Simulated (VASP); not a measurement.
These are LDA (Ceperley-Alder, Perdew-Zunger), VASP's LDA PAW potentials (set 64) (plane waves; VASP) values and carry that method's errors.

Input for VASP

### INCAR
```
ALGO = Normal
EDIFF = 1E-6
EDIFFG = -0.02
ENCUT = 500
IBRION = 2
ISIF = 3
ISMEAR = 0
LASPH = .TRUE.
LCHARG = .FALSE.
LREAL = .FALSE.
LWAVE = .FALSE.
NELM = 100
NSW = 40
PREC = Accurate
PSTRESS = 50
SIGMA = 0.05
SYSTEM = K2S
```

POSCAR:
```
K2S
1.0
  0.0000000000   3.4231395487   3.4231395487
  3.4231395487   0.0000000000   3.4231395487
  3.4231395487   3.4231395487   0.0000000000
K S
2 1
Cart
  1.7115697744   1.7115697744   1.7115697744
  5.1347093231   5.1347093231   5.1347093231
  0.0000000000   0.0000000000   0.0000000000
```

KPOINTS:
```
K-points
0
Gamma
6 6 6
```

POTCAR, in this order: K_sv S (LDA.64 set). Program: vasp_std.

The resulting files:

File OSZICAR:
```
       N       E                     dE             d eps       ncg     rms          rms(c)
DAV:   1     0.170616864981E+03    0.17062E+03   -0.11200E+04   512   0.130E+03
DAV:   2     0.223604149463E+01   -0.16838E+03   -0.16441E+03   576   0.382E+02
DAV:   3    -0.113060985066E+02   -0.13542E+02   -0.13522E+02   960   0.809E+01
DAV:   4    -0.116303546677E+02   -0.32426E+00   -0.32417E+00   728   0.117E+01
DAV:   5    -0.116408454383E+02   -0.10491E-01   -0.10491E-01   872   0.147E+00    0.764E+00
DAV:   6    -0.103332032578E+02    0.13076E+01   -0.39169E+00   544   0.977E+00    0.649E+00
DAV:   7    -0.102407627451E+02    0.92441E-01   -0.11169E+00   704   0.454E+00    0.511E+00
DAV:   8    -0.102462649685E+02   -0.55022E-02   -0.36187E-01   552   0.330E+00    0.131E+00
DAV:   9    -0.102258338596E+02    0.20431E-01   -0.12185E-01   600   0.152E+00    0.346E-01
DAV:  10    -0.102269979335E+02   -0.11641E-02   -0.61439E-03   704   0.440E-01    0.162E-01
DAV:  11    -0.102270201112E+02   -0.22178E-04   -0.80306E-05   744   0.535E-02    0.154E-01
DAV:  12    -0.102270344248E+02   -0.14314E-04   -0.11786E-04   600   0.102E-01    0.262E-02
DAV:  13    -0.102270346525E+02   -0.22773E-06   -0.15349E-05   848   0.244E-02    0.185E-02
DAV:  14    -0.102270344149E+02    0.23760E-06   -0.38625E-06   688   0.206E-02
   1 F= -.77234443E+01 E0= -.77234443E+01  d E =-.772344E+01
```

File OUTCAR:
```
------------------------ aborting loop because EDIFF is reached ----------------------------------------
  FORCE on cell =-STRESS in cart. coord.  units (eV):
  Direction    XX          YY          ZZ          XY          YZ          ZX
  --------------------------------------------------------------------------------------
  Total        2.4945802      2.4945802      2.4945802     -0.0000000      0.0000000     -0.0000000
  in kB       49.8200600     49.8200600     49.8200600     -0.0000000      0.0000000     -0.0000000
  external PRESSURE =      -0.1799400 kB  Pullay stress =      50.0000000 kB
  volume of cell :       80.22
      direct lattice vectors                 reciprocal lattice vectors
     0.000000000  3.423139549  3.423139549    -0.146064743  0.146064743  0.146064743
     3.423139549  0.000000000  3.423139549     0.146064743 -0.146064743  0.146064743
     3.423139549  3.423139549  0.000000000     0.146064743  0.146064743 -0.146064743
  FREE ENERGIE OF THE ION-ELECTRON SYSTEM (eV)
  ---------------------------------------------------
  free  energy   TOTEN  =       -10.2270344149 eV

  energy  without entropy=      -10.2270344149  energy(sigma->0) =      -10.22703441
  enthalpy is  TOTEN    =        -7.7234442902 eV   P V=        2.5035901247

 reached required accuracy - stopping structural energy minimisation
```
(Selected blocks of OUTCAR.)

The compound is K2S in the antifluorite structure. It was relaxed first under an external pressure of 5 GPa.
